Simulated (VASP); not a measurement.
# Lu3AlHg (Pm-3m) in VASP: single point with PBE

Aim: the single point of Lu3AlHg with PBE.

All numbers are computed with VASP 6.6.1; they aren't measurements. Logs are shortened: lines on timing, memory, paths and dates and some standing lists are left out, and cuts for length are marked.

### 1 The cell of the first run

It takes space group Pm-3m (No. 221, cubic). Conventional cell: a = 4.599 Å, b = 4.599 Å, c = 4.599 Å, α = 90.00°, β = 90.00°, γ = 90.00°. Around Lu (site symmetry 4/mmm) lie 2 Al at 2.30 Å. Around Al (site symmetry m-3m) lie 6 Lu at 2.30 Å. Hg (site symmetry m-3m) has 12 Lu at 3.25 Å as nearest neighbours.

The cell was built by a generator and needn't be a form met in nature.

### 2 Single point, PBE (species swapped into the InNi3N type (Pm-3m, No. 221))

INCAR reads:

```
PREC = Accurate ; ENCUT = 520
EDIFF = 1E-6 ; ISMEAR = 0
SIGMA = 0.1 ; LREAL = F
LASPH = T ; NELM = 100
ALGO = Normal ; ISIF = 2
LWAVE = F ; LCHARG = F
GGA = PE ; NBANDS = 53
```

KPOINTS reads:

```
Automatic mesh
0
Gamma
  4 4 4
```

POSCAR reads:

```
Lu3AlHg
1.0
    4.5987674200      0.0000000000      0.0000000000
    0.0000000000      4.5987674200      0.0000000000
    0.0000000000      0.0000000000      4.5987674200
Lu Al Hg
3 1 1
Direct
    0.5000000000      0.5000000000      0.0000000000
    0.5000000000      0.0000000000      0.5000000000
    0.0000000000      0.5000000000      0.5000000000
    0.5000000000      0.5000000000      0.5000000000
    0.0000000000      0.0000000000      0.0000000000
```

Potentials or basis: VASP PAW PBE potentials, release 64 (Lu, Al, Hg).

Started as:

```
> cat potpaw_PBE.64/Lu/POTCAR potpaw_PBE.64/Al/POTCAR potpaw_PBE.64/Hg/POTCAR > POTCAR
> mpirun -np 1 vasp_std > vasp.out
```

OUTCAR:

```text
PREC = Accurate
   ENCUT = 520
   EDIFF = 1E-6
   ISMEAR = 0
   LREAL = F
   LASPH = T
   NELM = 100
   ISIF = 2
   GGA = PE

 ion  position               nearest neighbor table
   1  0.500  0.500  0.000-   4 2.30   4 2.30   2 3.25   5 3.25   2 3.25   3 3.25   3 3.25   2 3.25
                             5 3.25   2 3.25   3 3.25   5 3.25   3 3.25   5 3.25
   2  0.500  0.000  0.500-   4 2.30   4 2.30   1 3.25   5 3.25   1 3.25   5 3.25   1 3.25   3 3.25
                             3 3.25   1 3.25   3 3.25   5 3.25   5 3.25   3 3.25
   3  0.000  0.500  0.500-   4 2.30   4 2.30   1 3.25   5 3.25   1 3.25   5 3.25   2 3.25   5 3.25
                             5 3.25   1 3.25   2 3.25   2 3.25   1 3.25   2 3.25
   4  0.500  0.500  0.500-   1 2.30   2 2.30   3 2.30   1 2.30   2 2.30   3 2.30
   5  0.000  0.000  0.000-   1 3.25   2 3.25   3 3.25   2 3.25   3 3.25   1 3.25   3 3.25   3 3.25
                             1 3.25   2 3.25   2 3.25   1 3.25

  LATTYP: Found a simple cubic cell.
 ALAT       =     4.5987674200

  Lattice vectors:

 A1 = (   4.5987674200,   0.0000000000,   0.0000000000)
 A2 = (   0.0000000000,   4.5987674200,   0.0000000000)
 A3 = (   0.0000000000,   0.0000000000,   4.5987674200)

Analysis of symmetry for initial positions (statically):
=====================================================================
 Subroutine PRICEL returns:
 Original cell was already a primitive cell.

 Routine SETGRP: Setting up the symmetry group for a
 simple cubic supercell.

 Subroutine GETGRP returns: Found 48 space group operations
 (whereof 48 operations were pure point group operations)
 out of a pool of 48 trial point group operations.

The static configuration has the point symmetry O_h .

Analysis of symmetry for dynamics (positions and initial velocities):
=====================================================================
 Subroutine PRICEL returns:
 Original cell was already a primitive cell.

 Routine SETGRP: Setting up the symmetry group for a
 simple cubic supercell.

 Subroutine GETGRP returns: Found 48 space group operations
 (whereof 48 operations were pure point group operations)
 out of a pool of 48 trial point group operations.

The dynamic configuration has the point symmetry O_h .

 Subroutine INISYM returns: Found 48 space group operations
 (whereof 48 operations are pure point group operations),
 and found     1 'primitive' translations

[... 87 lines left out ...]
   EDIFFG = 0.1E-04   stopping-criterion for IOM
   NSW    =      0    number of steps for IOM
   IBRION =     -1    ionic relax: 0-MD 1-quasi-New 2-CG
   NFREE  =      0    steps in history (QN), initial steepest desc. (CG)
   ISIF   =      2    stress and relaxation
   ISYM   =      2    0-nonsym 1-usesym 2-fastsym
   POTIM  = 0.5000    time-step for ionic-motion
   TEBEG  =    0.0;   TEEND  =   0.0 temperature during run
   PSTRESS=    0.0 pullay stress
   NELECT =      90.0000    total number of electrons
   NUPDOWN=      -1.0000    fix difference up-down
   EMIN   =  10.00;   EMAX   =-10.00  energy-range for DOS
   EFERMI =   0.00;   METHOD = LEGACY
   ISMEAR =     0;   SIGMA  =   0.10  broadening in eV -4-tet -1-fermi 0-gaus
   EFERMI_NEDOS =   21; number of points for ismear=-14 and -15
   IALGO  =     38    algorithm
   IMIX   =      4    mixing-type and parameters
     AMIX     =   0.40;   BMIX     =  1.00
     AMIX_MAG =   1.60;   BMIX_MAG =  1.00
  volume/ion in A,a.u.               =      19.45       131.27
  Fermi-wavevector in a.u.,A,eV,Ry     =   1.595319  3.014716 34.627411  2.545043
  Thomas-Fermi vector in A             =   2.693256
   LORBIT       =      0    0 simple, 1 ext, 2 COOP (PROOUT), +10 PAW based schemes
   GGA     = PE    functional components
   LHFCALC =     F    Hartree Fock is set to
   AEXX    =    0.0000 exact exchange contribution
   IVDW    =     0    specifies the selected vdW correction
   LEPSILON=     F    determine dielectric tensor
   LRPA    =     F    only Hartree local field effects (RPA)
 non-spin polarized calculation
 Gauss-broadening in eV      SIGMA  =   0.10
  energy-cutoff  :      520.00
  volume of cell :       97.26
 maximum number of plane-waves:      2657
 NGX is ok and might be reduce to    36
   NGX = 17   NGY = 17   NGZ = 17

 number of electron      90.0000031 magnetization

 Free energy of the ion-electron system (eV)
  ---------------------------------------------------
  ext. energy  EPLUGINS =         0.00000000
  ---------------------------------------------------
  free energy    TOTEN  =       -10.86237070 eV

  energy without entropy =      -10.83764038  energy(sigma->0) =      -10.85000554

 E-fermi :   3.9977     XC(G=0): -11.8856

 val. band max:        3.9833411247   @ k =   0.5000   0.5000   0.2500
 cond. band min:       4.0503605442   @ k =   0.5000   0.5000   0.5000
 fundamental gap:      0.0670194195
 Fermi energy:         3.9976956338

 k-point     1 :       0.0000    0.0000    0.0000
  band No.  band energies     occupation
      1     -51.3723      2.00000
      2     -51.2989      2.00000
      3     -51.2989      2.00000
      4     -22.6413      2.00000
      5     -22.6413      2.00000
      6     -22.6413      2.00000
[... 549 lines left out ...]
     52       7.0231      0.00000
     53       9.8136      0.00000

------------------------ aborting loop because EDIFF is reached ----------------------------------------

  FORCE on cell =-STRESS in cart. coord.  units (eV):
  Direction    XX          YY          ZZ          XY          YZ          ZX
  --------------------------------------------------------------------------------------
  -------------------------------------------------------------------------------------
  Total       24.1952018     24.1952018     24.1952018      0.0000000      0.0000000     -0.0000000
  in kB      398.5799907    398.5799907    398.5799907      0.0000000      0.0000000     -0.0000000
  external PRESSURE =     398.5799907 kB  Pullay stress =       0.0000000 kB

 VOLUME and BASIS-vectors are now :
 -----------------------------------------------------------------------------
  energy-cutoff  :      520.00
  volume of cell :       97.26
      direct lattice vectors                 reciprocal lattice vectors
     4.598767420  0.000000000  0.000000000     0.217449570  0.000000000  0.000000000
     0.000000000  4.598767420  0.000000000     0.000000000  0.217449570  0.000000000
     0.000000000  0.000000000  4.598767420     0.000000000  0.000000000  0.217449570

 POSITION                                       TOTAL-FORCE (eV/Angst)
 -----------------------------------------------------------------------------------
      2.29938      2.29938      0.00000         0.000000      0.000000      0.000000
      2.29938      0.00000      2.29938         0.000000      0.000000      0.000000
      0.00000      2.29938      2.29938         0.000000      0.000000      0.000000
      2.29938      2.29938      2.29938         0.000000      0.000000      0.000000
      0.00000      0.00000      0.00000         0.000000      0.000000      0.000000
 -----------------------------------------------------------------------------------
    total drift:                                0.000000      0.000000      0.000000

  FREE ENERGIE OF THE ION-ELECTRON SYSTEM (eV)
  ---------------------------------------------------
  free  energy   TOTEN  =       -10.8623707024 eV

  energy  without entropy=      -10.8376403802  energy(sigma->0) =      -10.85000554
```

stdout:

```text
POSCAR found type information on POSCAR LuAlHg
 POSCAR found :  3 types and       5 ions
 scaLAPACK will be used
 LDA part: xc-table for (Slater+PW92), standard interpolation
 POSCAR, INCAR and KPOINTS ok, starting setup
 FFT: planning ... GRIDC
 FFT: planning ... GRID_SOFT
 FFT: planning ... GRID
 WAVECAR not read
 entering main loop
```

Wall time 49 s (1 thread of Intel Xeon Platinum 8488C (Sapphire Rapids), shared host); peak memory 0.23 GiB.

Results:

* Free energy: -10.8624 eV
* Pressure: 39.9 GPa
* Band gap on the k mesh: none (metal or under the smearing width)

Levels at points of the mesh, in eV from the Fermi level:
| k point | band 42 | band 43 | band 44 | band 45 | band 46 | band 47 | band 48 | band 49 |
| --- | --- | --- | --- | --- | --- | --- | --- | --- |
| (0.00, 0.00, 0.00) | -0.74 | -0.74 | 0.17 | 0.17 | 1.21 | 1.21 | 1.21 | 4.23 |
| (0.50, 0.00, 0.00) | -0.79 | -0.63 | -0.39 | -0.39 | 0.45 | 0.45 | 1.85 | 2.63 |
| (0.50, 0.50, 0.00) | -3.40 | -0.79 | -0.28 | -0.28 | -0.14 | 1.42 | 1.42 | 2.69 |
| (0.50, 0.50, 0.50) | -3.34 | -1.74 | 0.05 | 0.05 | 0.05 | 2.44 | 2.44 | 2.44 |

Caveat: the pressure on the cell as given is tens of GPa. The run has no spin-orbit coupling, so splittings on Hg, Lu are missing.
